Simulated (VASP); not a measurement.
# LuP (I-4m2) in VASP: further runs

The runs below take LuP through single point, with PBE, r2SCAN.

Everything below comes from runs of VASP 6.6.1. Logs are shortened: lines on timing, memory, paths and dates and some standing lists are left out, and cuts for length are marked.

## Step 1: The cell of the first run

Symmetry: I-4m2, No. 119, tetragonal system. Conventional cell: a = 4.222 Å, b = 4.222 Å, c = 6.137 Å, α = 90.00°, β = 90.00°, γ = 90.00°. Within 3.4 Å of Lu (site symmetry -4m2) lie 4 P at 2.61 Å. Within 3.4 Å of P (site symmetry -4m2) lie 4 Lu at 2.61 Å.

## Step 2: Single point, PBE (biaxial xy strain -2.7%)

Contents of INCAR:

```
SYSTEM = LuP
ALGO     = Normal         ! electronic algorithm
EDIFF    = 1E-6           ! SCF threshold, eV
ENCUT    = 600            ! plane-wave cutoff, eV
GGA      = PE             ! functional
GGA_COMPAT= .FALSE.      
ISIF     = 2              ! what is computed and relaxed
ISMEAR   = -1             ! smearing method
LASPH    = .TRUE.         ! aspherical terms in the spheres
LCHARG   = .TRUE.         ! write CHGCAR
LELF     = .TRUE.         ! ELF
LREAL    = .FALSE.        ! projectors in reciprocal space
LVHAR    = .TRUE.       
LWAVE    = .FALSE.        ! write WAVECAR
NBANDS   = 22             ! bands
NELM     = 120            ! most SCF steps
PREC     = Accurate       ! precision mode
SIGMA    = 0.02           ! smearing width, eV
```

Contents of KPOINTS:

```
k-points
0
G
  8 8 8
  0 0 0
```

Contents of POSCAR:

```
LuP
1.0
    0.0000000000      2.9852782469      3.0687481978
    2.9852782469      0.0000000000      3.0687481978
    2.9852782469      2.9852782469      0.0000000000
Lu P
1 1
Direct
    0.0000000000      0.0000000000      0.0000000000
    0.2500000000      0.2500000000      0.2500000000
```

Potentials or basis: VASP PAW PBE potentials, release 64 (Lu, P).

The run is started by

```console
$ cat potpaw_PBE.64/Lu/POTCAR potpaw_PBE.64/P/POTCAR > POTCAR
$ mpirun -np 1 vasp_std > vasp.out
```

OUTCAR:

```text
SYSTEM = LuP
   EDIFF = 1E-6
   ENCUT = 600
   GGA = PE
   ISIF = 2
   ISMEAR = -1
   LASPH = .TRUE.
   LREAL = .FALSE.
   NELM = 120
   PREC = Accurate

 ion  position               nearest neighbor table
   1  0.000  0.000  0.000-   2 2.61   2 2.61   2 2.61   2 2.61
   2  0.250  0.250  0.250-   1 2.61   1 2.61   1 2.61   1 2.61

  LATTYP: Found a body centered tetragonal cell.
 ALAT       =     4.2218209842
 C/A-ratio  =     1.4537557179

  Lattice vectors:

 A1 = (  -2.9852782469,   0.0000000000,   3.0687481978)
 A2 = (   2.9852782469,   0.0000000000,   3.0687481978)
 A3 = (   0.0000000000,   2.9852782469,  -3.0687481978)

Analysis of symmetry for initial positions (statically):
=====================================================================
 Subroutine PRICEL returns:
 Original cell was already a primitive cell.

 Routine SETGRP: Setting up the symmetry group for a
 body centered tetragonal supercell.

 Subroutine GETGRP returns: Found  8 space group operations
 (whereof  8 operations were pure point group operations)
 out of a pool of 16 trial point group operations.

The static configuration has the point symmetry D_2d.

Analysis of symmetry for dynamics (positions and initial velocities):
=====================================================================
 Subroutine PRICEL returns:
 Original cell was already a primitive cell.

 Routine SETGRP: Setting up the symmetry group for a
 body centered tetragonal supercell.

 Subroutine GETGRP returns: Found  8 space group operations
 (whereof  8 operations were pure point group operations)
 out of a pool of 16 trial point group operations.

The dynamic configuration has the point symmetry D_2d.

 Subroutine INISYM returns: Found  8 space group operations
 (whereof  8 operations are pure point group operations),
 and found     1 'primitive' translations

----------------------------------------------------------------------------------------

                                     Primitive cell

  volume of cell :      54.6967

  direct lattice vectors                    reciprocal lattice vectors
     0.000000000  2.985278247  3.068748198    -0.167488575  0.167488575  0.162932886
     2.985278247  0.000000000  3.068748198     0.167488575 -0.167488575  0.162932886
     2.985278247  2.985278247  0.000000000     0.167488575  0.167488575 -0.162932886

  length of vectors
     4.281250018  4.281250018  4.221820984     0.287492558  0.287492558  0.287492558

  position of ions in fractional coordinates (direct lattice)
[... 77 lines left out ...]
   ENCUT  =  600.0 eV  44.10 Ry    6.64 a.u.   8.55  8.55  8.43*2*pi/ulx,y,z
   NELM   =    120;   NELMIN=  2; NELMDL= -5     # of ELM steps
   EDIFF  = 0.1E-05   stopping-criterion for ELM
   LREAL  =      F    real-space projection
   EDIFFG = 0.1E-04   stopping-criterion for IOM
   NSW    =      0    number of steps for IOM
   IBRION =     -1    ionic relax: 0-MD 1-quasi-New 2-CG
   NFREE  =      0    steps in history (QN), initial steepest desc. (CG)
   ISIF   =      2    stress and relaxation
   ISYM   =      2    0-nonsym 1-usesym 2-fastsym
   POTIM  = 0.5000    time-step for ionic-motion
   TEBEG  =    0.0;   TEEND  =   0.0 temperature during run
   PSTRESS=    0.0 pullay stress
   NELECT =      30.0000    total number of electrons
   NUPDOWN=      -1.0000    fix difference up-down
   EMIN   =  10.00;   EMAX   =-10.00  energy-range for DOS
   EFERMI =   0.00;   METHOD = LEGACY
   ISMEAR =    -1;   SIGMA  =   0.02  broadening in eV -4-tet -1-fermi 0-gaus
   EFERMI_NEDOS =   21; number of points for ismear=-14 and -15
   IALGO  =     38    algorithm
   IMIX   =      4    mixing-type and parameters
     AMIX     =   0.40;   BMIX     =  1.00
     AMIX_MAG =   1.60;   BMIX_MAG =  1.00
  volume/ion in A,a.u.               =      27.35       184.56
  Fermi-wavevector in a.u.,A,eV,Ry     =   1.340072  2.532370 24.433264  1.795794
  Thomas-Fermi vector in A             =   2.468414
   LORBIT       =      0    0 simple, 1 ext, 2 COOP (PROOUT), +10 PAW based schemes
   GGA     = PE    functional components
   LHFCALC =     F    Hartree Fock is set to
   AEXX    =    0.0000 exact exchange contribution
   IVDW    =     0    specifies the selected vdW correction
   LEPSILON=     F    determine dielectric tensor
   LRPA    =     F    only Hartree local field effects (RPA)
 non-spin polarized calculation
  energy-cutoff  :      600.00
  volume of cell :       54.70
 maximum number of plane-waves:      1849
 NGX is ok and might be reduce to    36
   NGX = 17   NGY = 17   NGZ = 17

 number of electron      30.0000006 magnetization

 Free energy of the ion-electron system (eV)
  ---------------------------------------------------
  ext. energy  EPLUGINS =         0.00000000
  ---------------------------------------------------
  free energy    TOTEN  =       -11.90937947 eV

  energy without entropy =      -11.90937947  energy(sigma->0) =      -11.90937947

 E-fermi :   1.8492     XC(G=0):  -9.4101

 val. band max:        1.4292767494   @ k =   0.5000   0.5000   0.0000
 cond. band min:       2.8873250850   @ k =   0.5000   0.5000   0.0000
 fundamental gap:      1.4580483356
 Fermi energy:         1.8492208034

 k-point     1 :       0.0000    0.0000    0.0000
  band No.  band energies     occupation
      1     -53.5427      2.00000
      2     -24.2286      2.00000
      3     -24.2286      2.00000
      4     -24.2174      2.00000
      5      -7.7841      2.00000
      6      -2.2903      2.00000
[... 589 lines left out ...]
     21       8.8507      0.00000
     22      10.1664      0.00000

 [... further k-points ...]

------------------------ aborting loop because EDIFF is reached ----------------------------------------

  FORCE on cell =-STRESS in cart. coord.  units (eV):
  Direction    XX          YY          ZZ          XY          YZ          ZX
  --------------------------------------------------------------------------------------
  -------------------------------------------------------------------------------------
  Total        1.6106222      1.6106222      1.5663999      0.0000000      0.0000000     -0.0000000
  in kB       47.1784186     47.1784186     45.8830578      0.0000000      0.0000000     -0.0000000
  external PRESSURE =      46.7466316 kB  Pullay stress =       0.0000000 kB

 VOLUME and BASIS-vectors are now :
 -----------------------------------------------------------------------------
  energy-cutoff  :      600.00
  volume of cell :       54.70
      direct lattice vectors                 reciprocal lattice vectors
     0.000000000  2.985278247  3.068748198    -0.167488575  0.167488575  0.162932886
     2.985278247  0.000000000  3.068748198     0.167488575 -0.167488575  0.162932886
     2.985278247  2.985278247  0.000000000     0.167488575  0.167488575 -0.162932886

 POSITION                                       TOTAL-FORCE (eV/Angst)
 -----------------------------------------------------------------------------------
      0.00000      0.00000      0.00000        -0.000000     -0.000000     -0.000000
      1.49264      1.49264      1.53437         0.000000      0.000000      0.000000
 -----------------------------------------------------------------------------------
    total drift:                                0.000000      0.000000     -0.000000

  FREE ENERGIE OF THE ION-ELECTRON SYSTEM (eV)
  ---------------------------------------------------
  free  energy   TOTEN  =       -11.9093794695 eV

  energy  without entropy=      -11.9093794695  energy(sigma->0) =      -11.90937947
```

OSZICAR:

```text
N       E                     dE             d eps       ncg     rms          rms(c)
DAV:   1     0.158474153311E+03    0.15847E+03   -0.13099E+04  3446   0.457E+03
DAV:   2     0.140478073319E+01   -0.15707E+03   -0.14877E+03  2932   0.510E+02
DAV:   3    -0.122553203854E+02   -0.13660E+02   -0.13473E+02  3090   0.926E+01
DAV:   4    -0.128888820932E+02   -0.63356E+00   -0.63100E+00  3850   0.176E+01
DAV:   5    -0.129067779920E+02   -0.17896E-01   -0.17892E-01  3416   0.277E+00    0.666E+00
DAV:   6    -0.119472491466E+02    0.95953E+00   -0.16014E+00  4470   0.404E+01    0.374E+00
DAV:   7    -0.119051745729E+02    0.42075E-01   -0.78068E-01  3082   0.460E+00    0.182E+00
DAV:   8    -0.119084808978E+02   -0.33063E-02   -0.70088E-02  4104   0.341E+00    0.454E-01
DAV:   9    -0.119091005303E+02   -0.61963E-03   -0.50939E-03  4122   0.999E-01    0.171E-01
DAV:  10    -0.119092208947E+02   -0.12036E-03   -0.85683E-04  4138   0.366E-01    0.742E-02
DAV:  11    -0.119093840749E+02   -0.16318E-03   -0.37141E-04  3184   0.174E-01    0.288E-02
DAV:  12    -0.119093781531E+02    0.59217E-05   -0.41081E-05  4338   0.918E-02    0.111E-02
DAV:  13    -0.119093796806E+02   -0.15275E-05   -0.70204E-06  3164   0.188E-02    0.574E-03
DAV:  14    -0.119093794695E+02    0.21109E-06   -0.28479E-07  2212   0.805E-03
   1 F= -.11909379E+02 E0= -.11909379E+02  d E =-.303562E-11
```

Run time: 3.1 min. Hardware: 1 thread of Intel Xeon 8259CL, shared host; peak memory 0.27 GiB.

Results:

```
Free energy            : -11.9094 eV
Pressure               : 4.7 GPa
Band gap on the k mesh : 1.46 eV
```

Stress tensor (GPa, compression positive):
```
4.72 0.00 0.00
0.00 4.72 0.00
0.00 0.00 4.59
```

Levels at points of the mesh, in eV from the valence-band top:
| k point | band 12 | band 13 | band 14 | band 15 | band 16 | band 17 | band 18 | band 19 |
| --- | --- | --- | --- | --- | --- | --- | --- | --- |
| (0.00, 0.00, 0.00) | -3.67 | -0.93 | -0.88 | -0.88 | 3.20 | 3.70 | 3.92 | 7.55 |
| (0.50, 0.00, 0.00) | -3.67 | -2.30 | -0.64 | -0.52 | 3.69 | 4.26 | 4.27 | 5.58 |
| (0.50, 0.50, 0.00) | -3.66 | -2.64 | 0.00 | 0.00 | 1.46 | 3.31 | 5.15 | 5.15 |
| (0.50, 0.00, 0.50) | -3.66 | -2.57 | -0.13 | -0.09 | 1.54 | 3.30 | 5.18 | 5.23 |

Caveat: the cell differs from its parent crystal (biaxial xy strain -2.7%); the cell stands under pressure; the structure was generated, so it needn't be the stable form of LuP; spin-orbit coupling is left out, which moves the levels of the heavy elements. A k mesh can miss the band edges.

## Step 3: Single point, r2SCAN (biaxial xy strain -2.7%)

POSCAR is that of step 2.

Contents of INCAR.step1:

```
PREC = Accurate
ENCUT = 660
ISMEAR = 0
SIGMA = 0.01
LREAL = False
LASPH = True
NELM = 120
NBANDS = 22
GGA = PE
ALGO = Normal
EDIFF = 1E-5
LWAVE = True
LCHARG = False
GGA_COMPAT = False
```

Contents of INCAR.step2:

```
PREC = Accurate
ENCUT = 660
EDIFF = 1E-6
ISMEAR = 0
SIGMA = 0.01
LREAL = False
LASPH = True
NELM = 120
ALGO = Normal
ISIF = 2
LWAVE = False
LCHARG = False
METAGGA = R2SCAN
LMIXTAU = True
NBANDS = 22
ISTART = 1
GGA_COMPAT = False
```

Contents of KPOINTS:

```
Automatic mesh
0
Gamma
  8 8 8
```

Potentials or basis: VASP PAW PBE potentials, release 64 (Lu, P).

The run is started by

```console
$ cat potpaw_PBE.64/Lu/POTCAR potpaw_PBE.64/P/POTCAR > POTCAR
$ cp INCAR.step1 INCAR
$ mpirun -np 1 vasp_std > vasp.out
$ cp INCAR.step2 INCAR
$ mpirun -np 1 vasp_std > vasp.out
```

OUTCAR:

```text
PREC = Accurate
   ENCUT = 660
   EDIFF = 1E-6
   ISMEAR = 0
   LREAL = False
   LASPH = True
   NELM = 120
   ISIF = 2
   METAGGA = R2SCAN
   ISTART = 1

 ion  position               nearest neighbor table
   1  0.000  0.000  0.000-   2 2.61   2 2.61   2 2.61   2 2.61
   2  0.250  0.250  0.250-   1 2.61   1 2.61   1 2.61   1 2.61

  LATTYP: Found a body centered tetragonal cell.
 ALAT       =     4.2218209842
 C/A-ratio  =     1.4537557179

  Lattice vectors:

[... 788 lines left out ...]

  FORCE on cell =-STRESS in cart. coord.  units (eV):
  Direction    XX          YY          ZZ          XY          YZ          ZX
  --------------------------------------------------------------------------------------
  -------------------------------------------------------------------------------------
  Total        1.4488413      1.4488413      1.3859896      0.0000000     -0.0000000     -0.0000000
  in kB       42.4395257     42.4395257     40.5984695      0.0000000     -0.0000000     -0.0000000
  external PRESSURE =      41.8258403 kB  Pullay stress =       0.0000000 kB

 VOLUME and BASIS-vectors are now :
 -----------------------------------------------------------------------------
  energy-cutoff  :      660.00
  volume of cell :       54.70
      direct lattice vectors                 reciprocal lattice vectors
     0.000000000  2.985278247  3.068748198    -0.167488575  0.167488575  0.162932886
     2.985278247  0.000000000  3.068748198     0.167488575 -0.167488575  0.162932886
     2.985278247  2.985278247  0.000000000     0.167488575  0.167488575 -0.162932886

 POSITION                                       TOTAL-FORCE (eV/Angst)
 -----------------------------------------------------------------------------------
      0.00000      0.00000      0.00000         0.000000      0.000000      0.000000
      1.49264      1.49264      1.53437        -0.000000     -0.000000     -0.000000
 -----------------------------------------------------------------------------------
    total drift:                                0.000000      0.000000     -0.000000

  FREE ENERGIE OF THE ION-ELECTRON SYSTEM (eV)
  ---------------------------------------------------
  free  energy   TOTEN  =       -49.4738953215 eV

  energy  without entropy=      -49.4738953215  energy(sigma->0) =      -49.47389532
```

Wall time 9.2 min (1 thread of Intel Xeon 8259CL, shared host); peak memory 0.3 GiB.

Results:

| Quantity | Value |
| --- | --- |
| Free energy | -49.4739 eV |
| Pressure | 4.2 GPa |
| Band gap on the k mesh | 1.77 eV |

Stress tensor (GPa, compression positive):
```
4.24 0.00 0.00
0.00 4.24 0.00
0.00 0.00 4.06
```

Levels at points of the mesh, in eV from the valence-band top:
```
           k point  band 13  band 14  band 15  band 16  band 17  band 18
(0.00, 0.00, 0.00)    -0.93    -0.88    -0.88     3.79     4.13     4.36
(0.50, 0.00, 0.00)    -2.29    -0.63    -0.50     4.15     4.71     4.72
(0.50, 0.50, 0.00)    -2.62     0.00     0.00     1.77     3.81     5.58
(0.50, 0.00, 0.50)    -2.55    -0.14    -0.09     1.85     3.80     5.62
```

Caveat: the cell differs from its parent crystal (biaxial xy strain -2.7%); the cell stands under pressure; the structure was generated, so it needn't be the stable form of LuP; the PAW data sets were made with another functional, which shifts forces and pressure a little; spin-orbit coupling is left out, which moves the levels of the heavy elements.
